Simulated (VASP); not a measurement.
A hop in W (bcc): O between interstitial sites, in a supercell of 55 atoms. Nudged elastic band with 3 images between relaxed ends, without a climbing image, so the barrier is a lower bound. Level of theory: PBE GGA, VASP's PBE PAW potentials (set 64) (plane waves; VASP). Run with PREC = Normal, LREAL = Auto, ISYM = 0, 400 eV cut-off, 2×2×2 Monkhorst-Pack mesh, first-order Methfessel-Paxton smearing of 0.10 eV, potentials W O.

First end (POSCAR):

```
W54O
1.0
     9.517349    0.000000    0.000000
     0.000000    9.517349    0.000000
     0.000000    0.000000    9.517349
W O
54 1
Direct
     0.998174    0.998705    0.000134
     0.333095    0.997914    0.000140
     0.668052    0.998671    0.000121
     0.999543    0.333788    0.000148
     0.999403    0.000010    0.333113
     0.164701    0.163735    0.163963
     0.333066    0.332948    0.000160
     0.333031    0.999931    0.333929
     0.501514    0.163719    0.163936
     0.666589    0.333827    0.000141
     0.666662    0.999986    0.333105
     0.833082    0.165756    0.165995
     0.998965    0.667343    0.000179
     0.999476    0.332150    0.332358
     0.165353    0.500960    0.166526
     0.333101    0.666608    0.000212
     0.999402    0.000042    0.667241
     0.164008    0.162495    0.500143
     0.333217    0.327712    0.314343
     0.500973    0.500979    0.166485
     0.667326    0.667452    0.000188
     0.333014    0.000034    0.666427
     0.502146    0.162569    0.500119
     0.666813    0.332131    0.332354
     0.833130    0.499373    0.166690
     0.666660    0.000104    0.667235
     0.833063    0.166550    0.500161
     0.997077    0.669371    0.331800
     0.166024    0.833110    0.166551
     0.999435    0.332235    0.667898
     0.147668    0.505199    0.500182
     0.333185    0.670599    0.331113
     0.500200    0.833117    0.166568
     0.164722    0.163788    0.836271
     0.333043    0.327950    0.685839
     0.518771    0.505487    0.500117
     0.669330    0.669421    0.331801
     0.833165    0.834500    0.165208
     0.501465    0.163860    0.836235
     0.666760    0.332258    0.667956
     0.833139    0.500175    0.500149
     0.833077    0.165854    0.834287
     0.997042    0.669406    0.668533
     0.166873    0.833164    0.500205
     0.165323    0.500962    0.833852
     0.333184    0.670664    0.669245
     0.499324    0.833266    0.500236
     0.500935    0.501040    0.833799
     0.669314    0.669487    0.668531
     0.833120    0.835230    0.500159
     0.833091    0.499430    0.833670
     0.165974    0.833127    0.833832
     0.500139    0.833173    0.833847
     0.833104    0.834498    0.835085
     0.333296    0.416298    0.500016
```

Last end:

```
W54O
1.0
     9.517349    0.000000    0.000000
     0.000000    9.517349    0.000000
     0.000000    0.000000    9.517349
W O
54 1
Direct
     0.998161    0.999920   -0.001064
     0.333094    0.999936   -0.001836
     0.668057    0.999949   -0.001111
     0.999431    0.332859    0.000331
     0.999528   -0.000099    0.334083
     0.164666    0.163752    0.163959
     0.333049    0.333670    0.000276
     0.333075    0.999889    0.333206
     0.501569    0.163713    0.163940
     0.666694    0.332876    0.000325
     0.666580    0.999877    0.334133
     0.833087    0.165745    0.166076
     0.999461    0.666940    0.000331
     0.999433    0.332114    0.332458
     0.164036    0.499961    0.162757
     0.333083    0.666189    0.000277
     0.998983   -0.000090    0.667577
     0.165348    0.166262    0.501205
     0.333153    0.313878    0.328034
     0.502238    0.499906    0.162800
     0.666717    0.666958    0.000338
     0.333061   -0.000075    0.666934
     0.500917    0.166252    0.501282
     0.666799    0.332045    0.332476
     0.833103    0.499899    0.166922
     0.667271   -0.000086    0.667713
     0.833107    0.166373    0.499708
     0.999483    0.667717    0.332442
     0.164688    0.836116    0.163953
     0.997036    0.331579    0.669598
     0.147865    0.499905    0.505536
     0.333210    0.685880    0.328077
     0.501588    0.836120    0.163979
     0.165941    0.166298    0.833369
     0.333154    0.330941    0.670846
     0.518442    0.500016    0.505547
     0.666841    0.667732    0.332447
     0.833102    0.834090    0.166035
     0.500142    0.166327    0.833399
     0.669245    0.331614    0.669628
     0.833110    0.499862    0.500468
     0.833136    0.165054    0.834693
     0.997031    0.668253    0.669640
     0.165338    0.833576    0.501216
     0.166851    0.499935    0.833492
     0.333160    0.668960    0.670854
     0.500948    0.833631    0.501297
     0.499324    0.499936    0.833504
     0.669284    0.668295    0.669655
     0.833096    0.833351    0.499707
     0.833126    0.499930    0.835517
     0.165981    0.833537    0.833388
     0.500173    0.833563    0.833414
     0.833151    0.834820    0.834710
     0.333190    0.499842    0.415657
```

Q: Predict the energy profile and the barrier.

A: 
```json
[
 {"image": "0", "path length (Å)": "0.00", "E − E(first end) (eV)": "0.000"},
 {"image": "1", "path length (Å)": "0.35", "E − E(first end) (eV)": "0.085"},
 {"image": "2", "path length (Å)": "0.69", "E − E(first end) (eV)": "0.216"},
 {"image": "3", "path length (Å)": "1.04", "E − E(first end) (eV)": "0.080"},
 {"image": "4", "path length (Å)": "1.39", "E − E(first end) (eV)": "0.000"}
]
```
The highest image is number 2 (counting the first end as 0), 0.69 Å along the path. The barrier is 0.22 eV forward and 0.22 eV back; the ends differ by 0.00 eV.

The cell is a supercell with a defect, built from W (bcc): O between interstitial sites. The run is not spin-polarised, so no state with unpaired spins was tried.
